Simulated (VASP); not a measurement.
Computed with HSE06 screened hybrid, VASP's PBE PAW potentials (set 64) (plane waves; VASP).

Input for VASP

KPOINTS:
```
Automatic mesh
0
Gamma
1 1 1
0 0 0
```

### POSCAR
```
C32Si31
8.7583310
  1.0000000497   0.0000000000   0.0000000000
  0.0000000000   1.0000000497   0.0000000000
  0.0000000000   0.0000000000   1.0000000497
Si C
31 32
Cartesian
  0.4999373577   0.9998617778   0.0002413688
  0.7495607191   0.2500484233   0.0007897061
  0.7494924627   0.9999544922   0.2508084621
  0.9998954805   0.9997761259   0.0003666600
  0.2502548035   0.2500474091   0.0000098641
  0.4999162514   0.4997498580   0.0003773422
  0.7495594497   0.7494860965   0.9998213232
  0.2503131810   0.9996665555   0.2507718897
  0.5012451901   0.2520002446   0.2525124995
  0.7480647076   0.4985518195   0.2521576465
  0.4999599219   0.9997276533   0.5003637440
  0.7478664232   0.2520777345   0.4990689421
  0.7494142565   0.9996193874   0.7498664273
  0.9998478959   0.4997843435   0.0003496848
  0.2501846675   0.7495357932   0.0007199159
  0.9995814887   0.2501610782   0.2507039445
  0.2517128098   0.5011237612   0.2520108949
  0.4985925445   0.7477268323   0.2521438751
  0.9998907214   0.9997808042   0.5002933225
  0.2519389392   0.2520639128   0.5017081956
  0.7477353704   0.7473799705   0.5016937312
  0.2504473553   0.9998772679   0.7498002280
  0.4985268429   0.2520731477   0.7483537161
  0.7482136516   0.5008876538   0.7486121623
  0.0001628690   0.7494776660   0.2506754872
  0.9999436895   0.4997662839   0.5003295827
  0.2519495184   0.7475301830   0.4988460860
  0.0003319277   0.2499483042   0.7500659497
  0.2516215726   0.4985269715   0.7486165654
  0.5011975869   0.7473549833   0.7483318771
  0.9995176438   0.7494834185   0.7498665008
  0.6246507606   0.1234732526   0.1243667273
  0.8761368896   0.3750379219   0.1241420967
  0.8759774761   0.1235870124   0.3755962580
  0.1249120681   0.1247535948   0.1254172206
  0.3746050774   0.3744191222   0.1253239411
  0.6252496303   0.6251413585   0.1251786759
  0.8748227250   0.8747885509   0.1253454088
  0.3747131807   0.1250275255   0.3752778528
  0.6376580801   0.3625336591   0.3626364223
  0.8749178816   0.6250359431   0.3750806326
  0.6250317870   0.1251229864   0.6255615872
  0.8751337274   0.3743725129   0.6257384479
  0.8748503055   0.1246680166   0.8754006324
  0.1235223150   0.6246239959   0.1240614139
  0.3751067663   0.8762219507   0.1241938865
  0.1249365565   0.3745485598   0.3750071014
  0.3621601091   0.6372578999   0.3621756047
  0.6250969658   0.8744576228   0.3751873253
  0.1239297993   0.1234515385   0.6251043484
  0.3620412051   0.3626337790   0.6382419067
  0.6376668002   0.6367817399   0.6382185916
  0.8758182074   0.8759907383   0.6250280808
  0.3751516618   0.1235491032   0.8763154033
  0.6252529005   0.3744146114   0.8755028353
  0.8762074274   0.6245126171   0.8764831981
  0.1238015093   0.8760186502   0.3755078687
  0.1248744940   0.6250946092   0.6256069416
  0.3748201734   0.8743114918   0.6254442114
  0.1236235344   0.3749375360   0.8766818880
  0.3744933050   0.6250311689   0.8755688046
  0.6245756610   0.8759652250   0.8762562747
  0.1248983849   0.8748345168   0.8752582343
```

INCAR:
```
AEXX = 0.25
ALGO = Normal
EDIFF = 1E-5
ENCUT = 400
GGA = PE
HFSCREEN = 0.2
ISIF = 0
ISMEAR = 0
ISYM = 0
LASPH = .TRUE.
LCHARG = .FALSE.
LHFCALC = .TRUE.
LREAL = Auto
LWAVE = .FALSE.
NELECT = 254.0
NELM = 50
NELMIN = 4
PREC = Normal
PRECFOCK = Fast
SIGMA = 0.05
SYSTEM = C32Si31
```

POTCAR, in this order: Si C (PBE.64 set). Program: vasp_gam. Read from the step before: WAVECAR.

Output of the run:

OUTCAR:
```
 ion  position               nearest neighbor table
   1  0.500  1.000  0.000-  54 1.88  46 1.88  32 1.88  62 1.88   2 3.10  13 3.10   5 3.10  22 3.10
                             7 3.10  15 3.10   3 3.10   8 3.10  18 3.12  23 3.12   9 3.12  30 3.12
   2  0.750  0.250  0.001-  55 1.89  33 1.90  32 1.90  44 1.90   6 3.09   1 3.10  10 3.10  16 3.10
                            14 3.10   9 3.10   3 3.10   4 3.10  13 3.10  28 3.11  24 3.12  23 3.12
   3  0.749  1.000  0.251-  49 1.89  32 1.90  34 1.90  38 1.90  11 3.09  19 3.10   2 3.10   1 3.10
                            16 3.10   9 3.10  12 3.10   4 3.10  25 3.10   7 3.11  18 3.12  21 3.12
   4  1.000  1.000  0.000-  44 1.90  38 1.90  35 1.90  63 1.90  28 3.10  15 3.10  25 3.10   2 3.10
                             7 3.10   5 3.10  16 3.10  31 3.10   8 3.10   3 3.10  13 3.10  22 3.10
   5  0.250  0.250  0.000-  36 1.89  60 1.90  54 1.90  35 1.90   6 3.09  28 3.10   1 3.10  29 3.10
                            23 3.10  14 3.10  22 3.10   4 3.10   8 3.10  16 3.11  17 3.12   9 3.12
   6  0.500  0.500  0.000-  61 1.90  37 1.90  55 1.90  36 1.90   2 3.09   5 3.09   7 3.09  15 3.09
                            30 3.09  23 3.09  18 3.10  17 3.10   9 3.10  10 3.10  29 3.10  24 3.10
   7  0.750  0.749  1.000-  37 1.89  56 1.90  62 1.90  38 1.90   6 3.09  24 3.10  30 3.10  31 3.10
                            14 3.10   1 3.10  13 3.10   4 3.10   3 3.11  25 3.11  10 3.12  18 3.12
   8  0.250  1.000  0.251-  39 1.89  46 1.90  57 1.90  35 1.90  11 3.09  19 3.10   1 3.10  15 3.10
                            27 3.10  18 3.10  25 3.10   4 3.10   5 3.10  16 3.10   9 3.12  20 3.12
   9  0.501  0.252  0.253-  40 1.82  36 1.90  39 1.90  32 1.92  12 3.05  10 3.06  20 3.09  17 3.09
                             6 3.10   2 3.10  11 3.10   3 3.10   8 3.12   5 3.12   1 3.12
  10  0.748  0.499  0.252-  40 1.81  41 1.90  37 1.90  33 1.92   9 3.06  12 3.06  21 3.09  18 3.09
                             2 3.10  16 3.10   6 3.10  26 3.10  25 3.12   7 3.12  14 3.12
  11  0.500  1.000  0.500-  49 1.90  39 1.90  59 1.90  42 1.90  22 3.09  13 3.09   3 3.09   8 3.09
                             9 3.10  21 3.10  27 3.10  18 3.10  12 3.10  23 3.10  30 3.10  20 3.10
  12  0.748  0.252  0.499-  40 1.82  43 1.90  42 1.90  34 1.92   9 3.05  10 3.06  24 3.09  23 3.09
                            26 3.10  16 3.10  11 3.10   3 3.10  13 3.12  28 3.12  19 3.12
  13  0.749  1.000  0.750-  42 1.89  53 1.90  62 1.90  44 1.90  11 3.09   1 3.10  19 3.10   7 3.10
                            31 3.10  21 3.10  30 3.10   4 3.10  28 3.10   2 3.10  12 3.12  23 3.12
  14  1.000  0.500  0.000-  45 1.88  56 1.88  33 1.88  60 1.88  16 3.10   7 3.10  25 3.10   2 3.10
                            15 3.10  28 3.10   5 3.10  31 3.10  24 3.12  29 3.12  17 3.12  10 3.12
  15  0.250  0.750  0.001-  61 1.89  45 1.90  46 1.90  63 1.90   6 3.09  17 3.09  18 3.10  25 3.10
                             1 3.10  14 3.10   8 3.10   4 3.10  22 3.10  31 3.11  29 3.12  30 3.12
  16  1.000  0.250  0.251-  47 1.89  33 1.90  34 1.90  35 1.90  26 3.09  10 3.10   2 3.10  19 3.10
                            14 3.10  12 3.10   3 3.10   4 3.10   8 3.10   5 3.11  17 3.12  20 3.12
  17  0.252  0.501  0.252-  48 1.81  36 1.90  47 1.90  45 1.92  27 3.05  18 3.06   9 3.09  20 3.09
                            15 3.09   6 3.10  25 3.10  26 3.10   5 3.12  16 3.12  14 3.12
  18  0.499  0.748  0.252-  48 1.81  37 1.90  49 1.90  46 1.92  27 3.06  17 3.06  10 3.09  21 3.09
                             6 3.10  15 3.10   8 3.10  11 3.10   3 3.12   7 3.12   1 3.12
  19  1.000  1.000  0.500-  34 1.88  57 1.88  50 1.88  53 1.88  31 3.10   3 3.10  25 3.10  28 3.10
                             8 3.10  16 3.10  13 3.10  22 3.10  27 3.12  12 3.12  20 3.12  21 3.12
  20  0.252  0.252  0.502-  51 1.82  47 1.90  39 1.90  50 1.92  23 3.05  29 3.06   9 3.09  17 3.09
                            26 3.09  28 3.10  22 3.10  11 3.10   8 3.12  16 3.12  19 3.12
  21  0.748  0.747  0.502-  52 1.82  41 1.90  49 1.90  53 1.92  30 3.05  24 3.06  10 3.09  18 3.09
                            26 3.10  31 3.10  11 3.10  13 3.10  25 3.12   3 3.12  19 3.12
  22  0.250  1.000  0.750-  59 1.89  50 1.90  54 1.90  63 1.90  11 3.09   1 3.10  19 3.10  28 3.10
                            23 3.10  20 3.10   5 3.10   4 3.10  15 3.10  31 3.10  30 3.12  27 3.12
  23  0.499  0.252  0.748-  51 1.82  55 1.90  42 1.90  54 1.92  20 3.05  29 3.06  24 3.09  12 3.09
                             6 3.09   5 3.10  22 3.10  11 3.10  13 3.12   2 3.12   1 3.12
  24  0.748  0.501  0.749-  52 1.81  43 1.90  55 1.90  56 1.92  21 3.06  30 3.06  12 3.09  23 3.09
                             7 3.10  31 3.10  26 3.10   6 3.10   2 3.12  28 3.12  14 3.12
  25  0.000  0.749  0.251-  41 1.89  45 1.90  57 1.90  38 1.90  26 3.09  17 3.10  19 3.10  15 3.10
                            27 3.10  14 3.10   8 3.10   4 3.10   3 3.10   7 3.11  10 3.12  21 3.12
  26  1.000  0.500  0.500-  47 1.90  58 1.90  41 1.90  43 1.90  16 3.09  31 3.09  25 3.09  28 3.09
                            20 3.09  12 3.10  27 3.10  21 3.10  29 3.10  24 3.10  10 3.10  17 3.10
  27  0.252  0.748  0.499-  48 1.82  59 1.90  58 1.90  57 1.92  17 3.05  18 3.06  30 3.09  29 3.09
                            26 3.10  25 3.10  11 3.10   8 3.10  22 3.12  31 3.12  19 3.12
  28  0.000  0.250  0.750-  43 1.89  60 1.90  50 1.90  44 1.90  26 3.09   5 3.10  29 3.10  19 3.10
                            20 3.10  14 3.10  22 3.10   4 3.10  13 3.10   2 3.11  24 3.12  12 3.12
  29  0.252  0.499  0.749-  51 1.81  58 1.90  61 1.90  60 1.92  23 3.06  20 3.06  30 3.09  27 3.09
                            28 3.10   5 3.10  26 3.10   6 3.10  31 3.12  15 3.12  14 3.12
  30  0.501  0.747  0.748-  52 1.82  59 1.90  61 1.90  62 1.92  21 3.05  24 3.06  29 3.09  27 3.09
                             6 3.09   7 3.10  11 3.10  13 3.10  22 3.12  15 3.12   1 3.12
  31  1.000  0.749  0.750-  58 1.89  56 1.90  53 1.90  63 1.90  26 3.09  19 3.10  24 3.10   7 3.10
                            21 3.10  14 3.10  13 3.10   4 3.10  22 3.10  15 3.11  29 3.12  27 3.12
  32  0.625  0.123  0.124-   1 1.88   3 1.90   2 1.90   9 1.92
  33  0.876  0.375  0.124-  14 1.88  16 1.90   2 1.90  10 1.92
  34  0.876  0.124  0.376-  19 1.88   3 1.90  16 1.90  12 1.92
  35  0.125  0.125  0.125-   4 1.90   8 1.90  16 1.90   5 1.90
  36  0.375  0.374  0.125-   5 1.89   6 1.90   9 1.90  17 1.90
  37  0.625  0.625  0.125-   7 1.89   6 1.90  18 1.90  10 1.90
  38  0.875  0.875  0.125-   4 1.90   3 1.90  25 1.90   7 1.90
  39  0.375  0.125  0.375-   8 1.89  11 1.90  20 1.90   9 1.90
  40  0.638  0.363  0.363-  10 1.81   9 1.82  12 1.82
  41  0.875  0.625  0.375-  25 1.89  26 1.90  21 1.90  10 1.90
  42  0.625  0.125  0.626-  13 1.89  11 1.90  23 1.90  12 1.90
  43  0.875  0.374  0.626-  28 1.89  26 1.90  12 1.90  24 1.90
...
```

File OSZICAR:
```
       N       E                     dE             d eps       ncg     rms          rms(c)
DAV:   1    -0.523869117199E+03   -0.52387E+03   -0.97444E+00   318   0.785E+00    0.147E+01
DAV:   2    -0.523989985532E+03   -0.12087E+00   -0.35772E-01   342   0.140E+00    0.105E+01
DAV:   3    -0.524108956596E+03   -0.11897E+00   -0.12574E-01   351   0.663E-01    0.640E+00
DAV:   4    -0.524072527132E+03    0.36429E-01   -0.19818E-01   414   0.115E+00    0.378E+00
DAV:   5    -0.524115258970E+03   -0.42732E-01   -0.22112E-01   360   0.607E-01    0.254E+00
DAV:   6    -0.524052099853E+03    0.63159E-01   -0.23605E-01   405   0.152E+00    0.150E+00
DAV:   7    -0.524138181227E+03   -0.86081E-01   -0.39620E-01   351   0.723E-01    0.192E+00
DAV:   8    -0.524021543388E+03    0.11664E+00   -0.39781E-01   405   0.200E+00    0.104E+00
DAV:   9    -0.524175626745E+03   -0.15408E+00   -0.67057E-01   348   0.886E-01    0.226E+00
DAV:  10    -0.523977410314E+03    0.19822E+00   -0.61421E-01   387   0.252E+00    0.106E+00
DAV:  11    -0.524226631355E+03   -0.24922E+00   -0.11078E+00   360   0.104E+00    0.269E+00
DAV:  12    -0.523925651740E+03    0.30098E+00   -0.83844E-01   396   0.297E+00    0.986E-01
DAV:  13    -0.524288645228E+03   -0.36299E+00   -0.17508E+00   366   0.111E+00    0.311E+00
DAV:  14    -0.523871106915E+03    0.41754E+00   -0.10172E+00   414   0.335E+00    0.759E-01
DAV:  15    -0.524363948167E+03   -0.49284E+00   -0.29265E+00   357   0.130E+00    0.360E+00
DAV:  16    -0.523822021183E+03    0.54193E+00   -0.11997E+00   423   0.373E+00    0.112E+00
DAV:  17    -0.524440809288E+03   -0.61879E+00   -0.52484E+00   360   0.212E+00    0.434E+00
DAV:  18    -0.523789413429E+03    0.65140E+00   -0.16170E+00   432   0.430E+00    0.212E+00
DAV:  19    -0.524485897440E+03   -0.69648E+00   -0.68624E+00   369   0.332E+00    0.516E+00
DAV:  20    -0.523788720913E+03    0.69718E+00   -0.21093E+00   423   0.495E+00    0.283E+00
DAV:  21    -0.524496492049E+03   -0.70777E+00   -0.43357E+00   378   0.421E+00    0.572E+00
DAV:  22    -0.523794529612E+03    0.70196E+00   -0.24016E+00   414   0.537E+00    0.311E+00
DAV:  23    -0.524498989084E+03   -0.70446E+00   -0.41773E+00   378   0.460E+00    0.593E+00
DAV:  24    -0.523805700978E+03    0.69329E+00   -0.24575E+00   405   0.551E+00    0.319E+00
DAV:  25    -0.524490950978E+03   -0.68525E+00   -0.42118E+00   378   0.473E+00    0.599E+00
DAV:  26    -0.523809310201E+03    0.68164E+00   -0.24502E+00   405   0.553E+00    0.322E+00
DAV:  27    -0.524486111938E+03   -0.67680E+00   -0.42107E+00   378   0.476E+00    0.600E+00
DAV:  28    -0.523816077400E+03    0.67003E+00   -0.24403E+00   423   0.553E+00    0.323E+00
DAV:  29    -0.524479109817E+03   -0.66303E+00   -0.41429E+00   378   0.476E+00    0.600E+00
DAV:  30    -0.523814131436E+03    0.66498E+00   -0.24284E+00   423   0.553E+00    0.322E+00
DAV:  31    -0.524479892750E+03   -0.66576E+00   -0.41551E+00   378   0.476E+00    0.600E+00
DAV:  32    -0.523817300761E+03    0.66259E+00   -0.24273E+00   423   0.553E+00    0.323E+00
DAV:  33    -0.524476600260E+03   -0.65930E+00   -0.41262E+00   378   0.476E+00    0.600E+00
DAV:  34    -0.523814348466E+03    0.66225E+00   -0.24232E+00   423   0.554E+00    0.323E+00
DAV:  35    -0.524478810685E+03   -0.66446E+00   -0.41530E+00   378   0.477E+00    0.600E+00
DAV:  36    -0.523817282813E+03    0.66153E+00   -0.24253E+00   423   0.553E+00    0.323E+00
DAV:  37    -0.524475947644E+03   -0.65866E+00   -0.41255E+00   378   0.477E+00    0.600E+00
DAV:  38    -0.523814340974E+03    0.66161E+00   -0.24220E+00   423   0.554E+00    0.323E+00
DAV:  39    -0.524478354199E+03   -0.66401E+00   -0.41539E+00   378   0.477E+00    0.600E+00
DAV:  40    -0.523817244995E+03    0.66111E+00   -0.24246E+00   423   0.554E+00    0.323E+00
DAV:  41    -0.524475632200E+03   -0.65839E+00   -0.41252E+00   378   0.477E+00    0.600E+00
DAV:  42    -0.523814326031E+03    0.66131E+00   -0.24215E+00   423   0.554E+00    0.323E+00
DAV:  43    -0.524478116648E+03   -0.66379E+00   -0.41540E+00   378   0.477E+00    0.600E+00
DAV:  44    -0.523817213027E+03    0.66090E+00   -0.24242E+00   423   0.554E+00    0.323E+00
DAV:  45    -0.524475475743E+03   -0.65826E+00   -0.41251E+00   378   0.477E+00    0.600E+00
DAV:  46    -0.523814307886E+03    0.66117E+00   -0.24213E+00   423   0.554E+00    0.323E+00
DAV:  47    -0.524477993507E+03   -0.66369E+00   -0.41539E+00   378   0.477E+00    0.600E+00
DAV:  48    -0.523817184879E+03    0.66081E+00   -0.24240E+00   423   0.554E+00    0.323E+00
DAV:  49    -0.524475393497E+03   -0.65821E+00   -0.41250E+00   378   0.477E+00    0.600E+00
DAV:  50    -0.523814288330E+03    0.66111E+00   -0.24212E+00   423   0.554E+00
   1 F= -.52381429E+03 E0= -.52381429E+03  d E =-.573816E-12
```

File OUTCAR:
```
------------------------ aborting loop EDIFF was not reached (unconverged)  ----------------------------
  volume of cell :      671.84
      direct lattice vectors                 reciprocal lattice vectors
     8.758331436  0.000000000  0.000000000     0.114176999  0.000000000  0.000000000
     0.000000000  8.758331436  0.000000000     0.000000000  0.114176999  0.000000000
     0.000000000  0.000000000  8.758331436     0.000000000  0.000000000  0.114176999
  FREE ENERGIE OF THE ION-ELECTRON SYSTEM (eV)
  ---------------------------------------------------
  free  energy   TOTEN  =      -523.8142883299 eV

  energy  without entropy=     -523.8142883299  energy(sigma->0) =     -523.81428833

  exchange ACFDT corr.  =         0.00000000  see jH, gK, PRB 81, 115126
```
(Selected blocks of OUTCAR.)

File stdout:
```
...
DAV:  31    -0.524479892750E+03   -0.66576E+00   -0.41551E+00   378   0.476E+00    0.600E+00
DAV:  32    -0.523817300761E+03    0.66259E+00   -0.24273E+00   423   0.553E+00    0.323E+00
DAV:  33    -0.524476600260E+03   -0.65930E+00   -0.41262E+00   378   0.476E+00    0.600E+00
DAV:  34    -0.523814348466E+03    0.66225E+00   -0.24232E+00   423   0.554E+00    0.323E+00
DAV:  35    -0.524478810685E+03   -0.66446E+00   -0.41530E+00   378   0.477E+00    0.600E+00
DAV:  36    -0.523817282813E+03    0.66153E+00   -0.24253E+00   423   0.553E+00    0.323E+00
DAV:  37    -0.524475947644E+03   -0.65866E+00   -0.41255E+00   378   0.477E+00    0.600E+00
DAV:  38    -0.523814340974E+03    0.66161E+00   -0.24220E+00   423   0.554E+00    0.323E+00
DAV:  39    -0.524478354199E+03   -0.66401E+00   -0.41539E+00   378   0.477E+00    0.600E+00
DAV:  40    -0.523817244995E+03    0.66111E+00   -0.24246E+00   423   0.554E+00    0.323E+00
DAV:  41    -0.524475632200E+03   -0.65839E+00   -0.41252E+00   378   0.477E+00    0.600E+00
DAV:  42    -0.523814326031E+03    0.66131E+00   -0.24215E+00   423   0.554E+00    0.323E+00
DAV:  43    -0.524478116648E+03   -0.66379E+00   -0.41540E+00   378   0.477E+00    0.600E+00
DAV:  44    -0.523817213027E+03    0.66090E+00   -0.24242E+00   423   0.554E+00    0.323E+00
DAV:  45    -0.524475475743E+03   -0.65826E+00   -0.41251E+00   378   0.477E+00    0.600E+00
DAV:  46    -0.523814307886E+03    0.66117E+00   -0.24213E+00   423   0.554E+00    0.323E+00
DAV:  47    -0.524477993507E+03   -0.66369E+00   -0.41539E+00   378   0.477E+00    0.600E+00
DAV:  48    -0.523817184879E+03    0.66081E+00   -0.24240E+00   423   0.554E+00    0.323E+00
DAV:  49    -0.524475393497E+03   -0.65821E+00   -0.41250E+00   378   0.477E+00    0.600E+00
DAV:  50    -0.523814288330E+03    0.66111E+00   -0.24212E+00   423   0.554E+00

 -----------------------------------------------------------------------------
|                                                                             |
|           W    W    AA    RRRRR   N    N  II  N    N   GGGG   !!!           |
|           W    W   A  A   R    R  NN   N  II  NN   N  G    G  !!!           |
|           W    W  A    A  R    R  N N  N  II  N N  N  G       !!!           |
|           W WW W  AAAAAA  RRRRR   N  N N  II  N  N N  G  GGG   !            |
|           WW  WW  A    A  R   R   N   NN  II  N   NN  G    G                |
|           W    W  A    A  R    R  N    N  II  N    N   GGGG   !!!           |
|                                                                             |
|     The electronic self-consistency was not achieved in the given           |
|     number of steps (NELM). The forces and other quantities evaluated       |
|     might not be reliable so examine the results carefully. If you find     |
|     spurious results, we suggest increasing NELM, if you were close to      |
|     convergence or switching to a different ALGO or adjusting the           |
|     density mixing parameters otherwise.                                    |
|                                                                             |
 -----------------------------------------------------------------------------

   1 F= -.52381429E+03 E0= -.52381429E+03  d E =-.573816E-12
```

The run did not converge; its last values are not results.

The cell is charged, with a uniform compensating background. The supercell is sampled at Γ alone, which is coarse: total energies, pressure and levels can be off, energies of defects by several tenths of an eV.

The cell is a supercell with a defect, built from SiC (zinc blende): vac_Si, charge -2. The cell's shape comes from a PBE relaxation. The run is not spin-polarised, so no state with unpaired spins was tried.
